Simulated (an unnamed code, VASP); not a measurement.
# TiSi15O32 (amorphous 94SiO2-6TiO2 (mol %)): VASP beside the unnamed code, part 2 of 2

One calculation is typed for both programs; each brings its own data sets. How far apart do they land? Of the first pair: The structure shown is the start of the unnamed-code relaxation below; VASP solves that cell, so the two are compared at the walk's first step.

VASP 6.6.1 and the unnamed code.

So far. Step 4 (Comparison): The forces differ by 16 meV/Å r.m.s., which is 2.3 % of the r.m.s. force of 0.726 eV/Å (both taken over all components). Step 5 (unnamed code: relaxation, PBE): This is the run of step 2 again, met here at its other cell.

**6. VASP: single point, PBE, relaxed cell, pair 2**

Level of this step: PBE, no spin polarisation; plane waves and PAW (Si, Ti_sv, O) (VASP).

The same cell, functional, mesh and smearing now go to VASP, with its own data sets.

INCAR

```
SYSTEM = TiSi15O32
PREC = Accurate
ENCUT = 600
EDIFF = 1E-06
NELM = 120
ISMEAR = -1
SIGMA = 0.025
LREAL = Auto
ALGO = Normal
GGA = PE
NBANDS = 336
LASPH = .TRUE.
LORBIT = 11
LWAVE = .FALSE.
LCHARG = .FALSE.
ISIF = 2
GGA_COMPAT = .FALSE.
EFERMI = MIDGAP
NCORE = 2
```

POSCAR

```
TiSi15O32
1.0
   10.9678090000     -0.2425840000     -0.1798800000
   -0.2425840000     10.8572350000     -0.0441500000
   -0.1798800000     -0.0441500000     11.2339310000
Si Ti O
30 2 64
Direct
    0.9936200000      0.3264600000      0.2829700000
    0.8841400000      0.5416500000      0.4092100000
    0.0277000000      0.8658000000      0.5767700000
    0.5132600000      0.7266200000      0.5738100000
    0.2046500000      0.1168100000      0.9890300000
    0.0683400000      0.0711900000      0.7701400000
    0.2872900000      0.5794800000      0.2198200000
    0.9018100000      0.6967500000      0.9513000000
    0.3736100000      0.1838700000      0.4851200000
    0.5892000000      0.0929500000      0.6538800000
    0.0601900000      0.3626400000      0.0204500000
    0.4661400000      0.2275400000      0.0414800000
    0.1267500000      0.5803100000      0.8523600000
    0.4446100000      0.5026400000      0.0125000000
    0.2291900000      0.4081200000      0.4239300000
    0.1863600000      0.9903400000      0.3791300000
    0.6254400000      0.4881700000      0.5015700000
    0.5756300000      0.9915600000      0.9072700000
    0.9353500000      0.2485500000      0.6244100000
    0.0179300000      0.6925800000      0.2113000000
    0.7248900000      0.3454200000      0.7334200000
    0.7850300000      0.3512700000      0.0032500000
    0.8729100000      0.9787800000      0.9486600000
    0.7771200000      0.1597600000      0.2061600000
    0.5581200000      0.2693700000      0.3115300000
    0.7368700000      0.8866700000      0.5344800000
    0.0565000000      0.9778000000      0.1519000000
    0.4106600000      0.8241400000      0.3301700000
    0.6756800000      0.8849000000      0.2582400000
    0.0926300000      0.5814200000      0.5874600000
[... 60 atom lines left out ...]
    0.4461100000      0.8072500000      0.4713600000
    0.7243600000      0.9776900000      0.9342700000
    0.6748200000      0.0170900000      0.5656000000
    0.4336700000      0.7374500000      0.6943100000
    0.8728000000      0.3453900000      0.7106200000
    0.0368600000      0.8398800000      0.2027600000
```

KPOINTS

```
Automatic mesh
0
Gamma
1 1 1
0 0 0
```

Potentials, in the order of the species: Si, Ti_sv and O (PBE family, release 64).

Launch:

```bash
mpirun -np 8 vasp_gam
```

Log:

```text
[... set-up lines as in an earlier step ...]
 entering main loop
       N       E                     dE             d eps       ncg     rms          rms(c)
DAV:   1     0.575222611363E+04    0.57522E+04   -0.33420E+05   680   0.175E+03
DAV:   2    -0.235184078984E+03   -0.59874E+04   -0.57394E+04   816   0.416E+02
DAV:   3    -0.842295251894E+03   -0.60711E+03   -0.60138E+03   792   0.147E+02
DAV:   4    -0.867330004317E+03   -0.25035E+02   -0.24936E+02   896   0.292E+01
[...]
DAV:  18    -0.755553652661E+03    0.68521E-06   -0.35021E-05   792   0.160E-02    0.818E-03
DAV:  19    -0.755553650974E+03    0.16868E-05   -0.44517E-06   720   0.520E-03    0.490E-03
DAV:  20    -0.755553650846E+03    0.12814E-06   -0.10556E-06   520   0.282E-03
   1 F= -.75555365E+03 E0= -.75555365E+03  d E =0.000000E+00
```

OUTCAR, selected parts (step 6):

```text
  Total       -0.5230179     -0.7189889     -0.3586153      0.1651565      0.1042471     -0.1188121
  in kB       -0.6268928     -0.8617849     -0.4298388      0.1979577      0.1249513     -0.1424090
  external PRESSURE =      -0.6395055 kB  Pullay stress =       0.0000000 kB

 POSITION                                       TOTAL-FORCE (eV/Angst)
 -----------------------------------------------------------------------------------
     10.76774      3.29092      2.98572         0.008345     -0.027072      0.020315
      9.49207      5.64828      4.41408        -0.047220      0.037616      0.005141
     -0.00997      9.36801      6.43619         0.007813     -0.018159      0.002013
      5.34985      7.73924      6.32174        -0.034289     -0.010746      0.030231
      2.03832      1.17492     11.06873         0.022527      0.002243      0.002239
      0.59374      0.72235      8.63626         0.012566     -0.000940     -0.018817
      2.97083      6.21215      2.39218        -0.018293     -0.000379     -0.025438
      9.55074      7.30401     10.49386         0.035812      0.002360     -0.010405
      3.96582      1.88427      5.37448        -0.013637     -0.002833      0.052482
      6.32206      0.83738      7.23555        -0.012386      0.009363     -0.015942
      0.56850      3.92176      0.20290         0.041446      0.000235     -0.020837
[...]
9.88137      3.58310     10.60261         0.000579     -0.006361      0.014309
      7.03878      4.52080      6.98480         0.017440     -0.005792     -0.009759
[...]
-----------------------------------------------------------------------------------
    total drift:                                0.000027      0.017715      0.005081

  FREE ENERGIE OF THE ION-ELECTRON SYSTEM (eV)
  ---------------------------------------------------
  free  energy   TOTEN  =      -755.5536508457 eV

  energy  without entropy=     -755.5536508457  energy(sigma->0) =     -755.55365085

[... 1 part as in an earlier step ...]

[... 2 further parts left out ...]
[key lines of the parts left out:]
E-fermi :   2.7657
```

The run ends at a pressure of -0.06 GPa, with forces up to 0.17 eV/Å.

**7. Side by side**

What differs besides the data sets and the points named for the pairs above, as far as they apply: the cutoff is 420 eV in the unnamed code and 600 eV in VASP (PREC = Accurate, projectors in real space). Total energies have different zeros and are not compared.

Compared:

| quantity | unnamed code | VASP | difference |
| --- | --- | --- | --- |
| pressure (GPa) | 0.02 | -0.06 | +0.08 |
| gap on the k mesh (eV) | 3.006 | 2.983 | +0.023 |

Forces on 7 of the 96 atoms, those with the largest forces and the largest differences (eV/Å; atoms numbered as in POSCAR):

| atom | unnamed code x, y, z | VASP x, y, z |
| --- | --- | --- |
| Si2 | -0.002, 0.000, 0.005 | -0.047, 0.038, 0.005 |
| Si19 | 0.013, -0.006, 0.000 | 0.081, 0.048, 0.104 |
| Si22 | 0.002, 0.005, -0.011 | -0.031, -0.020, -0.051 |
| Ti31 | -0.008, -0.007, 0.010 | -0.025, 0.064, 0.026 |
| Ti32 | 0.001, 0.003, 0.008 | 0.029, 0.030, 0.078 |
| O55 | 0.004, -0.004, -0.004 | -0.035, -0.001, -0.080 |
| O67 | 0.001, 0.006, 0.002 | -0.051, -0.044, -0.151 |

The forces differ by 21 meV/Å r.m.s., where the r.m.s. force is 0.005 eV/Å in the unnamed code and 0.021 eV/Å in VASP: the atoms lie near their places of rest in the unnamed code, so a percentage would say little (all taken over all components). A gap on the mesh is an upper bound, since the band edges may lie between its points.

**8. Results**

```yaml
r_m_s_force_difference_single_point_pbe_start_cell_pair_1: 2.3 % of the r.m.s. force
r_m_s_force_difference_single_point_pbe_relaxed_cell_pair_2: 21 meV/Å
```

In words: The r.m.s. force difference is 21 meV/Å (single point, PBE, relaxed cell, pair 2), beyond the 12 meV/Å picked in this series as the mark of a large difference. What causes the difference of the single point, PBE, relaxed cell, pair 2 pair stays open here. How closely two codes agree says nothing of how well the functional describes the real material.

[Lines on the potential files, build, host, timing and source positions are cut from VASP's logs without a mark.]

[Logs are printed without paths, hosts, clocks, repeated set-up lines and the standing remarks that a program may print on its own settings, such as how far it seeks lower states.]

[Hosts, paths, dates, database ids (printed as entryN), source tags and the programs' standing remarks are cut or masked in the printed files.]

[VASP runs that did not converge can be left out without a line of their own.]
